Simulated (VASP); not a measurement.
All values below come from PBEsol GGA, VASP's PBE PAW potentials (set 64) (plane waves; VASP 6.6.1).

VASP input:

File KPOINTS:
```
kpoints
0
G
  4 6 6
```

### POSCAR
```
ZnSe
1
    5.7347813845     0.0000000000     0.0000000000
    0.0000000000     4.0665565221     0.0000000000
    0.0000000000     0.0000000000     3.9393169075
Zn Se
2 2
Direct
  0.9975380831   0.0000000000   0.0000000000
  0.4975380831   0.5000000000   0.5000000000
  0.2524619169   0.0000000000   0.5000000000
  0.7524619169   0.5000000000   0.0000000000
```

**INCAR**
```
SYSTEM = ZnSe
PREC = Accurate; ENCUT = 500; LREAL = .FALSE.
LASPH = .TRUE.
EDIFF = 1E-6; NELM = 100; ALGO = Normal
LMAXMIX = 4
ISMEAR = 0; SIGMA = 0.05
GGA = PS
IBRION = 2; NSW = 30; ISIF = 3
EDIFFG = -0.01
LWAVE = .FALSE.; LCHARG = .FALSE.
LATTICE_CONSTRAINTS = .FALSE. .FALSE. .TRUE.
```

POTCAR, in this order: Zn Se (PBE.64 set). Program: vasp_std.

What VASP printed:

### OUTCAR
```
 ion  position               nearest neighbor table
   1  0.998  0.000  0.000-   3 2.45   3 2.45   4 2.47   4 2.47
   2  0.498  0.500  0.500-   4 2.45   4 2.45   3 2.47   3 2.47
   3  0.252  0.000  0.500-   1 2.45   1 2.45   2 2.47   2 2.47
   4  0.752  0.500  0.000-   2 2.45   2 2.45   1 2.47   1 2.47
  LATTYP: Found a simple orthorhombic cell.
 ALAT       =     3.9393169075
 B/A-ratio  =     1.0322999184
 C/A-ratio  =     1.4557806643
 Subroutine PRICEL returns following result:
  LATTYP: Found a body centered orthorhombic cell.
 ALAT       =     3.9393169075
 B/A-ratio  =     1.0322999184
 C/A-ratio  =     1.4557806643
 Subroutine GETGRP returns: Found  4 space group operations
The static configuration has the point symmetry C_2v.
The dynamic configuration has the point symmetry C_2v.
 Subroutine INISYM returns: Found  4 space group operations
 Subroutine IBZKPT returns following result:
 Found     48 irreducible k-points:

 Following reciprocal coordinates:
            Coordinates               Weight
  0.000000  0.000000  0.000000      1.000000
  0.250000  0.000000  0.000000      2.000000
...
```

### OSZICAR
```
       N       E                     dE             d eps       ncg     rms          rms(c)
DAV:   1     0.222943922397E+03    0.22294E+03   -0.16928E+04  2112   0.183E+03
DAV:   2     0.564154885678E+01   -0.21730E+03   -0.21231E+03  2232   0.361E+02
DAV:   3    -0.137756693110E+02   -0.19417E+02   -0.19327E+02  2514   0.109E+02
DAV:   4    -0.141292994381E+02   -0.35363E+00   -0.35338E+00  2352   0.150E+01
DAV:   5    -0.141322619918E+02   -0.29626E-02   -0.29622E-02  2508   0.131E+00    0.677E+00
DAV:   6    -0.135311747139E+02    0.60109E+00   -0.17565E+00  2644   0.390E+01    0.521E+00
DAV:   7    -0.135265599425E+02    0.46148E-02   -0.10028E+00  2232   0.635E+00    0.213E+00
DAV:   8    -0.135215110181E+02    0.50489E-02   -0.28637E-02  2710   0.271E+00    0.686E-01
DAV:   9    -0.135207439772E+02    0.76704E-03   -0.70671E-03  2550   0.169E+00    0.108E-01
DAV:  10    -0.135207806052E+02   -0.36628E-04   -0.61719E-04  2366   0.346E-01    0.626E-02
DAV:  11    -0.135208519435E+02   -0.71338E-04   -0.20055E-04  2552   0.143E-01    0.141E-02
DAV:  12    -0.135208485815E+02    0.33620E-05   -0.70270E-05  2910   0.155E-01    0.475E-03
DAV:  13    -0.135208495851E+02   -0.10036E-05   -0.72105E-06  2268   0.289E-02    0.281E-03
DAV:  14    -0.135208493465E+02    0.23860E-06   -0.86990E-07  1524   0.126E-02
   1 F= -.13520849E+02 E0= -.13520849E+02  d E =-.135208E+02
```

**OUTCAR**
```
------------------------ aborting loop because EDIFF is reached ----------------------------------------
  FORCE on cell =-STRESS in cart. coord.  units (eV):
  Direction    XX          YY          ZZ          XY          YZ          ZX
  --------------------------------------------------------------------------------------
  Total       -1.0440803     -1.4558366      0.0098009      0.0000000      0.0000000      0.0000000
  in kB      -18.2087393    -25.3897604      0.1709283      0.0000000      0.0000000      0.0000000
  external PRESSURE =     -14.4758571 kB  Pullay stress =       0.0000000 kB
  volume of cell :       91.87
      direct lattice vectors                 reciprocal lattice vectors
     5.734781384  0.000000000  0.000000000     0.174374563  0.000000000  0.000000000
     0.000000000  4.066556522  0.000000000     0.000000000  0.245908300  0.000000000
     0.000000000  0.000000000  3.939316907     0.000000000  0.000000000  0.253851118
  FREE ENERGIE OF THE ION-ELECTRON SYSTEM (eV)
  ---------------------------------------------------
  free  energy   TOTEN  =       -13.5208493465 eV

  energy  without entropy=      -13.5208493465  energy(sigma->0) =      -13.52084935

 reached required accuracy - stopping structural energy minimisation
```
(Selected blocks of OUTCAR.)

The compound is ZnSe in the zinc blende structure. This cell is a film held at an in-plane strain of +2 % and +2 %.
